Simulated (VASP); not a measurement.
# Mg16Sc in VASP: single point with PBE

Aim: the single point of Mg16Sc with PBE.

All numbers are computed with VASP 6.6.1; they aren't measurements. Logs are shortened: lines on timing, memory, paths and dates and some standing lists are left out, and cuts for length are marked.

## (1) The cell of the first run

The cell holds a slab with vacuum, 17 atoms: a = 6.420 Å, b = 6.420 Å, c = 28.491 Å, α = 90.00°, β = 90.00°, γ = 60.00°.

## (2) Single point, PBE

Input file INCAR:

```
SYSTEM = Mg16Sc
ALGO     = Normal         ! electronic algorithm
DIPOL    = 0.5 0.5 0.466
EDIFF    = 1E-7           ! SCF threshold, eV
ENCUT    = 520            ! plane-wave cutoff, eV
GGA      = PE             ! functional
IDIPOL   = 3            
ISIF     = 2              ! what is computed and relaxed
ISMEAR   = -1             ! smearing method
LASPH    = .TRUE.         ! aspherical terms in the spheres
LCHARG   = .FALSE.        ! write CHGCAR
LDIPOL   = .TRUE.       
LREAL    = Auto         
LWAVE    = .FALSE.        ! write WAVECAR
NBANDS   = 36             ! bands
NELM     = 60             ! most SCF steps
PREC     = Accurate       ! precision mode
SIGMA    = 0.1            ! smearing width, eV
```

Input file KPOINTS:

```
k-points
0
G
  6 6 1
  0 0 0
```

Input file POSCAR:

```
Mg16Sc
1.0
    6.4199999999      0.0000000000      0.0000000000
    3.2100000000      5.5598830922      0.0000000000
    0.0000000000      0.0000000000     28.4909916759
Mg Sc
16 1
Direct
    0.3333333333      0.3333333333      0.3158893205
    0.0000000000      0.0000000000      0.4073750795
    0.3333333333      0.3333333333      0.4964537014
    0.0000000000      0.0000000000      0.6087770582
    0.3333333333      0.8333333333      0.3158893205
    0.0000000000      0.5000000000      0.4073750795
    0.3291813233      0.8354093384      0.4980767626
   -0.0026268087      0.5013134044      0.5863217255
    0.8333333333      0.3333333333      0.3158893205
    0.5000000000      0.0000000000      0.4073750795
    0.8354093384      0.3291813233      0.4980767626
    0.5013134044     -0.0026268087      0.5863217255
    0.8333333333      0.8333333333      0.3158893205
    0.5000000000      0.5000000000      0.4073750795
    0.8354093384      0.8354093384      0.4980767626
    0.5013134044      0.5013134044      0.5863217255
    0.3333333333      0.3333333333      0.6676336674
```

Potentials or basis: VASP PAW PBE potentials, release 64 (Mg, Sc_sv).

Started as:

```console
$ cat potpaw_PBE.64/Mg/POTCAR potpaw_PBE.64/Sc_sv/POTCAR > POTCAR
$ mpirun -np 1 vasp_std > vasp.out
```

OUTCAR:

```text
SYSTEM = Mg16Sc
   EDIFF = 1E-7
   ENCUT = 520
   GGA = PE
   ISIF = 2
   ISMEAR = -1
   LASPH = .TRUE.
   LREAL = Auto
   NELM = 60
   PREC = Accurate

 ion  position               nearest neighbor table
   1  0.333  0.333  0.316-   6 3.20  10 3.20  14 3.20  13 3.21  13 3.21   9 3.21   9 3.21   5 3.21
                             5 3.21
   2  0.000  0.000  0.407-  15 3.17   7 3.17  11 3.17   5 3.20   9 3.20  13 3.20  14 3.21  14 3.21
                            10 3.21  10 3.21   6 3.21   6 3.21
   3  0.333  0.333  0.496-   6 3.14  10 3.14  14 3.14   8 3.17  12 3.17  16 3.17  11 3.21   7 3.21
                            15 3.21  15 3.21  11 3.21   7 3.21
   4  0.000  0.000  0.609-  12 3.27   8 3.27  16 3.27  16 3.27  12 3.27   8 3.27  15 3.65   7 3.65
                            11 3.65
   5  0.333  0.833  0.316-   2 3.20  14 3.20  10 3.20   9 3.21   9 3.21  13 3.21  13 3.21   1 3.21
                             1 3.21
   6  0.000  0.500  0.407-   3 3.14  11 3.19  15 3.19   1 3.20  13 3.20   9 3.20  10 3.21  10 3.21
                            14 3.21  14 3.21   2 3.21   2 3.21
   7  0.329  0.835  0.498-  16 3.13  12 3.13   2 3.17  11 3.17  15 3.17  10 3.19  14 3.19   3 3.21
                             3 3.21  11 3.25  15 3.25   4 3.65
   8  0.997  0.501  0.586-  17 2.98  15 3.13  11 3.13   3 3.17  12 3.18  16 3.18  12 3.24  16 3.24
                             4 3.27   4 3.27
   9  0.833  0.333  0.316-  14 3.20   2 3.20   6 3.20   5 3.21   5 3.21   1 3.21   1 3.21  13 3.21
                            13 3.21
  10  0.500  0.000  0.407-   3 3.14   7 3.19  15 3.19  13 3.20   1 3.20   5 3.20   6 3.21   6 3.21
                             2 3.21   2 3.21  14 3.21  14 3.21
  11  0.835  0.329  0.498-  16 3.13   8 3.13   2 3.17   7 3.17  15 3.17   6 3.19  14 3.19   3 3.21
                             3 3.21   7 3.25  15 3.25   4 3.65
  12  0.501  0.997  0.586-  17 2.98  15 3.13   7 3.13   3 3.17   8 3.18  16 3.18   8 3.24  16 3.24
                             4 3.27   4 3.27
  13  0.833  0.833  0.316-  10 3.20   6 3.20   2 3.20   1 3.21   1 3.21   5 3.21   5 3.21   9 3.21
                             9 3.21
  14  0.500  0.500  0.407-   3 3.14  11 3.19   7 3.19   9 3.20   5 3.20   1 3.20   2 3.21   2 3.21
                             6 3.21   6 3.21  10 3.21  10 3.21
  15  0.835  0.835  0.498-  12 3.13   8 3.13   2 3.17   7 3.17  11 3.17  10 3.19   6 3.19   3 3.21
                             3 3.21   7 3.25  11 3.25   4 3.65
  16  0.501  0.501  0.586-  17 2.98  11 3.13   7 3.13   3 3.17   8 3.18  12 3.18   8 3.24  12 3.24
                             4 3.27   4 3.27
  17  0.333  0.333  0.668-   8 2.98  12 2.98  16 2.98

  LATTYP: Found a hexagonal cell.
 ALAT       =     6.4199999999
 C/A-ratio  =     4.4378491708

  Lattice vectors:

 A1 = (  -3.2100000000,  -5.5598830922,   0.0000000000)
 A2 = (   6.4199999999,   0.0000000000,   0.0000000000)
 A3 = (   0.0000000000,   0.0000000000,  28.4909916759)

Analysis of symmetry for initial positions (statically):
=====================================================================
 Subroutine PRICEL returns:
 Original cell was already a primitive cell.

 Routine SETGRP: Setting up the symmetry group for a
 hexagonal supercell.

 Subroutine GETGRP returns: Found  6 space group operations
 (whereof  6 operations were pure point group operations)
 out of a pool of 24 trial point group operations.

The static configuration has the point symmetry C_3v.

Analysis of symmetry for dynamics (positions and initial velocities):
=====================================================================
 Subroutine PRICEL returns:
 Original cell was already a primitive cell.

 Routine SETGRP: Setting up the symmetry group for a
 hexagonal supercell.

 Subroutine GETGRP returns: Found  6 space group operations
 (whereof  6 operations were pure point group operations)
 out of a pool of 24 trial point group operations.

The dynamic configuration has the point symmetry C_3v.

 Subroutine INISYM returns: Found  6 space group operations
 (whereof  6 operations are pure point group operations),
 and found     1 'primitive' translations

----------------------------------------------------------------------------------------

                                     Primitive cell

  volume of cell :    1016.9703

  direct lattice vectors                    reciprocal lattice vectors
     6.420000000  0.000000000  0.000000000     0.155763240 -0.089929948  0.000000000
     3.210000000  5.559883092  0.000000000     0.000000000  0.179859897  0.000000000
     0.000000000  0.000000000 28.490991676     0.000000000  0.000000000  0.035098813

  length of vectors
     6.420000000  6.420000000 28.490991676     0.179859897  0.179859897  0.035098813

  position of ions in fractional coordinates (direct lattice)
[... 56 lines left out ...]
  Shift w.r.t. Gamma in fractional coordinates (k-lattice)
     0.000000000  0.000000000  0.000000000

 Subroutine IBZKPT returns following result:
 ===========================================

 Found      7 irreducible k-points:

 Following reciprocal coordinates:
            Coordinates               Weight
  0.000000  0.000000  0.000000      1.000000
  0.166667  0.000000  0.000000      6.000000
  0.333333  0.000000  0.000000      6.000000
  0.500000  0.000000  0.000000      3.000000
  0.333333  0.166667  0.000000      6.000000
  0.500000  0.166667  0.000000     12.000000
 -0.333333  0.333333  0.000000      2.000000
   k-points           NKPTS =      7   k-points in BZ     NKDIM =      7   number of bands    NBANDS=     36
   number of dos      NEDOS =    301   number of ions     NIONS =     17
   total plane-waves  NPLWV = 497664
   dimension x,y,z NGX =    48 NGY =   48 NGZ =  216
   dimension x,y,z NGXF=    96 NGYF=   96 NGZF=  432
   ions per type =              16   1
   NGX,Y,Z   is equivalent  to a cutoff of  12.43, 12.43, 12.60 a.u.
   NGXF,Y,Z  is equivalent  to a cutoff of  24.86, 24.86, 25.21 a.u.
 SYSTEM =  Mg16Sc
   PREC   = accura    normal or accurate (medium, high low for compatibility)
   ISTART =      0    job   : 0-new  1-cont  2-samecut
   ICHARG =      2    charge: 1-file 2-atom 10-const
   ISPIN  =      1    spin polarized calculation?
   LNONCOLLINEAR =      F non collinear calculations
   LSORBIT =      F    spin-orbit coupling
   LASPH  =      T    aspherical Exc in radial PAW
   ENCUT  =  520.0 eV  38.22 Ry    6.18 a.u.  11.94 11.94 52.97*2*pi/ulx,y,z
   NELM   =     60;   NELMIN=  2; NELMDL= -5     # of ELM steps
   EDIFF  = 0.1E-06   stopping-criterion for ELM
   LREAL  =      T    real-space projection
   EDIFFG = 0.1E-05   stopping-criterion for IOM
   NSW    =      0    number of steps for IOM
   IBRION =     -1    ionic relax: 0-MD 1-quasi-New 2-CG
   NFREE  =      0    steps in history (QN), initial steepest desc. (CG)
   ISIF   =      2    stress and relaxation
   ISYM   =      2    0-nonsym 1-usesym 2-fastsym
   POTIM  = 0.5000    time-step for ionic-motion
   TEBEG  =    0.0;   TEEND  =   0.0 temperature during run
   PSTRESS=    0.0 pullay stress
   NELECT =      43.0000    total number of electrons
   NUPDOWN=      -1.0000    fix difference up-down
   EMIN   =  10.00;   EMAX   =-10.00  energy-range for DOS
   EFERMI =   0.00;   METHOD = LEGACY
   ISMEAR =    -1;   SIGMA  =   0.10  broadening in eV -4-tet -1-fermi 0-gaus
   EFERMI_NEDOS =   21; number of points for ismear=-14 and -15
   IALGO  =     38    algorithm
   IMIX   =      4    mixing-type and parameters
     AMIX     =   0.40;   BMIX     =  1.00
     AMIX_MAG =   1.60;   BMIX_MAG =  1.00
  volume/ion in A,a.u.               =      59.82       403.70
  Fermi-wavevector in a.u.,A,eV,Ry     =   0.570333  1.077772  4.425694  0.325279
  Thomas-Fermi vector in A             =   1.610342
   LORBIT       =      0    0 simple, 1 ext, 2 COOP (PROOUT), +10 PAW based schemes
   GGA     = PE    functional components
   LHFCALC =     F    Hartree Fock is set to
   AEXX    =    0.0000 exact exchange contribution
   IVDW    =     0    specifies the selected vdW correction
   LEPSILON=     F    determine dielectric tensor
   LRPA    =     F    only Hartree local field effects (RPA)
 non-spin polarized calculation
  energy-cutoff  :      520.00
  volume of cell :     1016.97
 maximum number of plane-waves:     27450
   NGX = 23   NGY = 23   NGZ =105

 dipolmoment           0.000000      0.000000      0.282662 electrons x Angstroem

 number of electron      42.9999997 magnetization

 dipolmoment           0.000000      0.000000     -0.204937 electrons x Angstroem

 Free energy of the ion-electron system (eV)
  ---------------------------------------------------
  ext. energy  EPLUGINS =         0.00000000
  ---------------------------------------------------
  free energy    TOTEN  =       -25.85640173 eV

  energy without entropy =      -25.44757496  energy(sigma->0) =      -25.65198834

 E-fermi :  -0.8546     XC(G=0):  -4.0804

 val. band max:       -0.8599149997   @ k =   0.0000   0.0000   0.0000
 cond. band min:      -0.8148095283   @ k =  -0.3333   0.3333   0.0000
 fundamental gap:      0.0451054714
 Fermi energy:        -0.8546166949

 k-point     1 :       0.0000    0.0000    0.0000
  band No.  band energies     occupation
      1     -51.6409      2.00000
      2     -30.3151      2.00000
      3     -30.3151      2.00000
      4     -30.2068      2.00000
      5      -7.4381      2.00000
      6      -6.6398      2.00000
[... 241 lines left out ...]
     32       0.7334      0.00000
     33       0.9990      0.00000
 [bands above 33 left out]

------------------------ aborting loop because EDIFF is reached ----------------------------------------

 vacuum level on the upper side and lower side of the slab       (xc-potential included)        -0.597         0.456

  FORCE on cell =-STRESS in cart. coord.  units (eV):
  Direction    XX          YY          ZZ          XY          YZ          ZX
  --------------------------------------------------------------------------------------
  -------------------------------------------------------------------------------------
  Total       -4.7007153     -4.7007153     -0.1788576     -0.0000000     -0.0000000     -0.0000000
  in kB       -7.4057028     -7.4057028     -0.2817798     -0.0000000     -0.0000000     -0.0000000
  external PRESSURE =      -5.0310618 kB  Pullay stress =       0.0000000 kB

 VOLUME and BASIS-vectors are now :
 -----------------------------------------------------------------------------
  energy-cutoff  :      520.00
  volume of cell :     1016.97
      direct lattice vectors                 reciprocal lattice vectors
     6.420000000  0.000000000  0.000000000     0.155763240 -0.089929948  0.000000000
     3.210000000  5.559883092  0.000000000     0.000000000  0.179859897  0.000000000
     0.000000000  0.000000000 28.490991676     0.000000000  0.000000000  0.035098813

 POSITION                                       TOTAL-FORCE (eV/Angst)
 -----------------------------------------------------------------------------------
      3.21000      1.85329      9.00000         0.000000      0.000000     -0.005967
      0.00000      0.00000     11.60652         0.000000      0.000000      0.003017
      3.21000      1.85329     14.14446         0.000000      0.000000      0.000618
      0.00000      0.00000     17.34466         0.000000      0.000000     -0.010204
      4.81500      4.63324      9.00000        -0.006498      0.003752      0.007536
      1.60500      2.77994     11.60652        -0.015344      0.008859      0.000044
[... 9 lines left out ...]
      4.82765      2.78724     16.70489         0.000706      0.000408     -0.004546
      3.21000      1.85329     19.02155         0.000000      0.000000      0.000861
 -----------------------------------------------------------------------------------
    total drift:                                0.000001      0.000000      0.007745

  FREE ENERGIE OF THE ION-ELECTRON SYSTEM (eV)
  ---------------------------------------------------
  free  energy   TOTEN  =       -25.8564017252 eV

  energy  without entropy=      -25.4475749559  energy(sigma->0) =      -25.65198834

 vacuum level on the upper side and lower side of the slab         1.691         2.758
```

It took 13 min on 1 thread of AMD EPYC 7R13 (Zen 3), shared host; peak memory 0.94 GiB.

Results:

```yaml
Free_energy: -25.8564 eV
Largest_force: 0.018 eV/Å
Band_gap_on_the_k_mesh: zero (an odd number of electrons rules out a gap without spin polarisation)
```

Forces on the atoms (eV/Å):
```
Mg   0.000  0.000 -0.006
Mg   0.000  0.000  0.003
Mg   0.000  0.000  0.001
Mg   0.000  0.000 -0.010
Mg  -0.006  0.004  0.008
Mg  -0.015  0.009  0.000
Mg   0.000  0.000  0.001
Mg  -0.001  0.000 -0.005
Mg   0.000 -0.008  0.008
Mg   0.000 -0.018  0.000
Mg   0.000  0.000  0.001
Mg   0.000 -0.001 -0.005
Mg   0.006  0.004  0.008
Mg   0.015  0.009  0.000
Mg   0.000  0.000  0.001
Mg   0.001  0.000 -0.005
Sc   0.000  0.000  0.001
```

Levels at points of the mesh, in eV from the Fermi level:
```csv
k point,band 17,band 18,band 19,band 20,band 21,band 22,band 23,band 24,band 25,band 26
"(0.00, 0.00, 0.00)",-1.18,-1.18,-1.07,-1.07,-1.02,-0.34,-0.34,-0.04,-0.01,0.05
"(0.50, 0.00, 0.00)",-1.17,-1.14,-0.48,-0.18,0.11,0.11,0.39,0.50,0.50,0.81
```

The gap in the log of VASP goes by the Fermi energy; the results here count the filled bands.